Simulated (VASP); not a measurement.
# Ti3WC4 (Pmmm) in VASP: a series of runs

Runs on Ti3WC4. Level: PBE. Tasks: relaxation of cell and atoms, single point.

All numbers are computed with VASP 6.6.1; they aren't measurements. Logs are shortened: lines on timing, memory, paths and dates and some standing lists are left out, and cuts for length are marked.

## Step 1: The cell of the first run

The structure is orthorhombic, space group Pmmm (No. 47). The conventional cell has a = 3.402 Å, b = 4.811 Å, c = 6.804 Å, α = 90.00°, β = 90.00°, γ = 90.00°. Within 3.2 Å of Ti (site symmetry mm2) lie 6 C at 2.41 Å. Within 3.2 Å of Ti (site symmetry mmm) lie 6 C at 2.41 Å. W (site symmetry mmm) has 6 C at 2.41 Å within 3.2 Å. C (site symmetry mmm) has 6 Ti at 2.41 Å within 3.2 Å. Within 3.2 Å of C (site symmetry mm2) lie 4 Ti at 2.41 Å and 2 W at 2.41 Å. C (site symmetry mmm) has 2 W at 2.41 Å and 4 Ti at 2.41 Å within 3.2 Å.

## Step 2: Relaxation of cell and atoms, PBE

Input file INCAR:

```
SYSTEM = Ti3WC4
PREC = Accurate
ENCUT = 600
EDIFF = 1E-7
ISMEAR = 0
SIGMA = 0.1
LREAL = .False.
LASPH = .True.
NELM = 120
ALGO = Normal
ISIF = 3
LWAVE = .False.
LCHARG = .False.
GGA = PE
IBRION = 2
NSW = 90
EDIFFG = -0.04
GGA_COMPAT = .False.
NELMIN = 4
```

Input file KPOINTS:

```
Automatic mesh
0
Gamma
  6 4 4
  0 0 0
```

Input file POSCAR:

```
Ti3WC4
1.0
    3.4021667200      0.0000000000      0.0000000000
    0.0000000000      4.8113903100      0.0000000000
    0.0000000000      0.0000000000      6.8043334300
Ti W C
3 1 4
Direct
    0.5000000000      0.5000000000      0.2500000000
    0.0000000000      0.0000000000      0.5000000000
    0.5000000000      0.5000000000      0.7500000000
    0.0000000000      0.0000000000      0.0000000000
    0.0000000000      0.5000000000      0.5000000000
    0.5000000000      0.0000000000      0.7500000000
    0.0000000000      0.5000000000      0.0000000000
    0.5000000000      0.0000000000      0.2500000000
```

Potentials or basis: VASP PAW PBE potentials, release 64 (Ti_sv, W_sv, C).

On the command line:

```
cat potpaw_PBE.64/Ti_sv/POTCAR potpaw_PBE.64/W_sv/POTCAR potpaw_PBE.64/C/POTCAR > POTCAR
mpirun -np 1 vasp_std > vasp.out
```

OUTCAR:

```text
SYSTEM = Ti3WC4
   PREC = Accurate
   ENCUT = 600
   EDIFF = 1E-7
   ISMEAR = 0
   LREAL = .False.
   LASPH = .True.
   NELM = 120
   ISIF = 3
   GGA = PE
   IBRION = 2
   NSW = 90
   EDIFFG = -0.04
   NELMIN = 4

 ion  position               nearest neighbor table
   1  0.500  0.500  0.250-   8 2.41   8 2.41   5 2.41   7 2.41   5 2.41   7 2.41
   2  0.000  0.000  0.500-   5 2.41   5 2.41   8 2.41   6 2.41   6 2.41   8 2.41
   3  0.500  0.500  0.750-   6 2.41   6 2.41   7 2.41   5 2.41   5 2.41   7 2.41
   4  0.000  0.000  0.000-   7 2.41   7 2.41   8 2.41   6 2.41   6 2.41   8 2.41
   5  0.000  0.500  0.500-   2 2.41   2 2.41   3 2.41   1 2.41   1 2.41   3 2.41
   6  0.500  0.000  0.750-   3 2.41   3 2.41   4 2.41   2 2.41   2 2.41   4 2.41
   7  0.000  0.500  0.000-   4 2.41   4 2.41   1 2.41   3 2.41   1 2.41   3 2.41
   8  0.500  0.000  0.250-   1 2.41   1 2.41   4 2.41   2 2.41   2 2.41   4 2.41

  LATTYP: Found a simple orthorhombic cell.
 ALAT       =     3.4021667200
 B/A-ratio  =     1.4142135604
 C/A-ratio  =     1.9999999971

  Lattice vectors:

 A1 = (   3.4021667200,   0.0000000000,   0.0000000000)
 A2 = (   0.0000000000,   4.8113903100,   0.0000000000)
 A3 = (   0.0000000000,   0.0000000000,   6.8043334300)

Analysis of symmetry for initial positions (statically):
=====================================================================
 Subroutine PRICEL returns:
 Original cell was already a primitive cell.

 Routine SETGRP: Setting up the symmetry group for a
 simple orthorhombic supercell.

 Subroutine GETGRP returns: Found  8 space group operations
 (whereof  8 operations were pure point group operations)
 out of a pool of  8 trial point group operations.

The static configuration has the point symmetry D_2h.

Analysis of symmetry for dynamics (positions and initial velocities):
=====================================================================
 Subroutine PRICEL returns:
 Original cell was already a primitive cell.

 Routine SETGRP: Setting up the symmetry group for a
 simple orthorhombic supercell.

 Subroutine GETGRP returns: Found  8 space group operations
 (whereof  8 operations were pure point group operations)
 out of a pool of  8 trial point group operations.

The dynamic configuration has the point symmetry D_2h.

 Subroutine INISYM returns: Found  8 space group operations
 (whereof  8 operations are pure point group operations),
 and found     1 'primitive' translations

----------------------------------------------------------------------------------------

                                     Primitive cell

  volume of cell :     111.3812

  direct lattice vectors                    reciprocal lattice vectors
     3.402166720  0.000000000  0.000000000     0.293930334  0.000000000  0.000000000
     0.000000000  4.811390310  0.000000000     0.000000000  0.207840133  0.000000000
     0.000000000  0.000000000  6.804333430     0.000000000  0.000000000  0.146965167

  length of vectors
     3.402166720  4.811390310  6.804333430     0.293930334  0.207840133  0.146965167

  position of ions in fractional coordinates (direct lattice)
     0.500000000  0.500000000  0.250000000
     0.000000000  0.000000000  0.500000000
     0.500000000  0.500000000  0.750000000
     0.000000000  0.000000000  0.000000000
     0.000000000  0.500000000  0.500000000
     0.500000000  0.000000000  0.750000000
     0.000000000  0.500000000  0.000000000
     0.500000000  0.000000000  0.250000000

  ion indices of the primitive-cell ions
   primitive index   ion index
                 1           1
                 2           2
                 3           3
                 4           4
                 5           5
                 6           6
                 7           7
                 8           8

----------------------------------------------------------------------------------------

 KPOINTS: Automatic mesh

Automatic generation of k-mesh.
 Grid dimensions read from file:
 generate k-points for:    6    4    4

 Generating k-lattice:

  Cartesian coordinates                     Fractional coordinates (reciprocal lattice)
     0.048988389  0.000000000  0.000000000     0.166666667  0.000000000  0.000000000
     0.000000000  0.051960033  0.000000000     0.000000000  0.250000000  0.000000000
     0.000000000  0.000000000  0.036741292     0.000000000  0.000000000  0.250000000

  Length of vectors
     0.048988389  0.051960033  0.036741292

  Shift w.r.t. Gamma in fractional coordinates (k-lattice)
     0.000000000  0.000000000  0.000000000

 Subroutine IBZKPT returns following result:
 ===========================================

 Found     36 irreducible k-points:

 Following reciprocal coordinates:
            Coordinates               Weight
  0.000000  0.000000  0.000000      1.000000
  0.166667  0.000000  0.000000      2.000000
  0.333333  0.000000  0.000000      2.000000
  0.500000  0.000000  0.000000      1.000000
  0.000000  0.250000  0.000000      2.000000
  0.166667  0.250000  0.000000      4.000000
[... 16 lines left out ...]
  0.333333  0.500000  0.250000      4.000000
  0.500000  0.500000  0.250000      2.000000
 [... further k-points ...]
   k-points           NKPTS =     36   k-points in BZ     NKDIM =     36   number of bands    NBANDS=     39
   number of dos      NEDOS =    301   number of ions     NIONS =      8
   total plane-waves  NPLWV =  60480
   dimension x,y,z NGX =    28 NGY =   40 NGZ =   54
   dimension x,y,z NGXF=    56 NGYF=   80 NGZF=  108
   ions per type =               3   1   4
   NGX,Y,Z   is equivalent  to a cutoff of  13.68, 13.82, 13.19 a.u.
   NGXF,Y,Z  is equivalent  to a cutoff of  27.36, 27.64, 26.39 a.u.
 SYSTEM =  Ti3WC4
   PREC   = accura    normal or accurate (medium, high low for compatibility)
   ISTART =      0    job   : 0-new  1-cont  2-samecut
   ICHARG =      2    charge: 1-file 2-atom 10-const
   ISPIN  =      1    spin polarized calculation?
   LNONCOLLINEAR =      F non collinear calculations
   LSORBIT =      F    spin-orbit coupling
   LASPH  =      T    aspherical Exc in radial PAW
   ENCUT  =  600.0 eV  44.10 Ry    6.64 a.u.   6.79  9.61 13.59*2*pi/ulx,y,z
   NELM   =    120;   NELMIN=  4; NELMDL= -5     # of ELM steps
   EDIFF  = 0.1E-06   stopping-criterion for ELM
   LREAL  =      F    real-space projection
   EDIFFG = -.4E-01   stopping-criterion for IOM
   NSW    =     90    number of steps for IOM
   IBRION =      2    ionic relax: 0-MD 1-quasi-New 2-CG
   NFREE  =      1    steps in history (QN), initial steepest desc. (CG)
   ISIF   =      3    stress and relaxation
   ISYM   =      2    0-nonsym 1-usesym 2-fastsym
   POTIM  = 0.5000    time-step for ionic-motion
   TEBEG  =    0.0;   TEEND  =   0.0 temperature during run
   PSTRESS=    0.0 pullay stress
   NELECT =      66.0000    total number of electrons
   NUPDOWN=      -1.0000    fix difference up-down
   EMIN   =  10.00;   EMAX   =-10.00  energy-range for DOS
   EFERMI =   0.00;   METHOD = LEGACY
   ISMEAR =     0;   SIGMA  =   0.10  broadening in eV -4-tet -1-fermi 0-gaus
   EFERMI_NEDOS =   21; number of points for ismear=-14 and -15
   IALGO  =     38    algorithm
   IMIX   =      4    mixing-type and parameters
     AMIX     =   0.40;   BMIX     =  1.00
     AMIX_MAG =   1.60;   BMIX_MAG =  1.00
  volume/ion in A,a.u.               =      13.92        93.95
  Fermi-wavevector in a.u.,A,eV,Ry     =   1.375051  2.598470 25.725433  1.890766
  Thomas-Fermi vector in A             =   2.500422
   LORBIT       =      0    0 simple, 1 ext, 2 COOP (PROOUT), +10 PAW based schemes
   GGA     = PE    functional components
   LHFCALC =     F    Hartree Fock is set to
   AEXX    =    0.0000 exact exchange contribution
   IVDW    =     0    specifies the selected vdW correction
   LEPSILON=     F    determine dielectric tensor
   LRPA    =     F    only Hartree local field effects (RPA)
 conjugate gradient relaxation of ions
 non-spin polarized calculation
 Gauss-broadening in eV      SIGMA  =   0.10
  energy-cutoff  :      600.00
  volume of cell :      111.38
 maximum number of plane-waves:      3752
 NGX is ok and might be reduce to    28
   NGX = 13   NGY = 19   NGZ = 27

--------------------------------------- Ionic step        1  -------------------------------------------

 number of electron      66.0000009 magnetization

 Free energy of the ion-electron system (eV)
  ---------------------------------------------------
  ext. energy  EPLUGINS =         0.00000000
  ---------------------------------------------------
  free energy    TOTEN  =       -72.98149517 eV

  energy without entropy =      -72.94713518  energy(sigma->0) =      -72.96431518

 E-fermi :   6.9560     XC(G=0): -11.4197

 val. band max:        6.9429565956   @ k =   0.3333   0.2500   0.0000
 cond. band min:       6.9659857328   @ k =   0.3333   0.2500   0.5000
 fundamental gap:      0.0230291371
 Fermi energy:         6.9559947449

 k-point     1 :       0.0000    0.0000    0.0000
  band No.  band energies     occupation
      1     -68.4969      2.00000
      2     -50.9101      2.00000
      3     -50.8683      2.00000
      4     -50.8643      2.00000
      5     -32.5494      2.00000
      6     -32.5176      2.00000
[... 997 lines left out ...]
     38       8.2368      0.00000
     39       8.2512      0.00000

 [... further k-points ...]
[... 5 lines left out ...]
  --------------------------------------------------------------------------------------
  -------------------------------------------------------------------------------------
  Total      -31.9635678    -32.3316674    -31.1029869     -0.0000000      0.0000000      0.0000000
  in kB     -459.7842216   -465.0791998   -447.4050811     -0.0000000      0.0000000      0.0000000
  external PRESSURE =    -457.4228341 kB  Pullay stress =       0.0000000 kB
[... 195 lines left out ...]
  energy  without entropy=      -78.5433681339  energy(sigma->0) =      -78.55725071

--------------------------------------- Ionic step        6  -------------------------------------------

 number of electron      66.0000004 magnetization

 Free energy of the ion-electron system (eV)
  ---------------------------------------------------
  ext. energy  EPLUGINS =         0.00000000
  ---------------------------------------------------
  free energy    TOTEN  =       -78.57892720 eV

  energy without entropy =      -78.55119605  energy(sigma->0) =      -78.56506163

 E-fermi :  10.6017     XC(G=0): -12.9903

 val. band max:       10.5846982667   @ k =   0.1667   0.2500   0.2500
 cond. band min:      10.6142926019   @ k =   0.3333   0.2500   0.5000
 fundamental gap:      0.0295943351
 Fermi energy:        10.6016522200

 k-point     1 :       0.0000    0.0000    0.0000
  band No.  band energies     occupation
      1     -64.4725      2.00000
      2     -46.5739      2.00000
      3     -46.5186      2.00000
      4     -46.5038      2.00000
      5     -28.7228      2.00000
      6     -28.6895      2.00000
[... 997 lines left out ...]
     38      12.6889      0.00000
     39      12.6922      0.00000

 [... further k-points ...]
[... 5 lines left out ...]
  --------------------------------------------------------------------------------------
  -------------------------------------------------------------------------------------
  Total       -0.0370188      0.0628833     -0.0195078      0.0000000      0.0000000      0.0000000
  in kB       -0.7267895      1.2345875     -0.3829961      0.0000000      0.0000000      0.0000000
  external PRESSURE =       0.0416007 kB  Pullay stress =       0.0000000 kB
[... 23 lines left out ...]
  FREE ENERGIE OF THE ION-ELECTRON SYSTEM (eV)
  ---------------------------------------------------
  free  energy   TOTEN  =       -78.5789272034 eV

  energy  without entropy=      -78.5511960479  energy(sigma->0) =      -78.56506163

 reached required accuracy - stopping structural energy minimisation
```

Wall time 36 min (1 thread of Oxide Virtual Turin-like, shared host); peak memory 0.33 GiB.

Results:

```yaml
Free_energy: -78.5789 eV
Relaxed_volume: 10.20 Å³/atom
Relaxed_cell: a = 3.064 Å, b = 4.324 Å, c = 6.158 Å, α = 90.00°, β = 90.00°, γ = 90.00°
Space_group_after_relaxing_to_0.1_Å: Pmmm (No. 47)
Pressure_after_relaxing: 0.0 GPa
Largest_force_after_relaxing: 0.040 eV/Å
Band_gap_on_the_k_mesh: zero (bands 33 and 34 overlap by 3.06 eV)
```

Forces in eV/Å, atoms in the order of the input:
```
Ti   0.000  0.000  0.022
Ti   0.000  0.000  0.000
Ti   0.000  0.000 -0.022
W    0.000  0.000  0.000
C    0.000  0.000  0.000
C    0.000  0.000 -0.040
C    0.000  0.000  0.000
C    0.000  0.000  0.040
```

Final structure:
```cif
data_structure
_symmetry_space_group_name_H-M 'P 1'
_symmetry_Int_Tables_number 1
_cell_length_a 3.0643
_cell_length_b 4.3245
_cell_length_c 6.1582
_cell_angle_alpha 90.000
_cell_angle_beta 90.000
_cell_angle_gamma 90.000
_cell_volume 81.61
loop_
_atom_site_label
_atom_site_type_symbol
_atom_site_fract_x
_atom_site_fract_y
_atom_site_fract_z
_atom_site_occupancy
Ti1 Ti 0.50000 0.50000 0.25213 1
Ti2 Ti 0.00000 0.00000 0.50000 1
Ti3 Ti 0.50000 0.50000 0.74787 1
W1 W 0.00000 0.00000 0.00000 1
C1 C 0.00000 0.50000 0.50000 1
C2 C 0.50000 0.00000 0.74991 1
C3 C 0.00000 0.50000 0.00000 1
C4 C 0.50000 0.00000 0.25009 1
```

Caveat: the volume moved by over 15 % at a fixed basis, so the end points are rough; spin-orbit coupling is left out, which moves the levels of the heavy elements.

[end of part 1 of 2]

The gap in the log of VASP goes by the Fermi energy; the results here count the filled bands.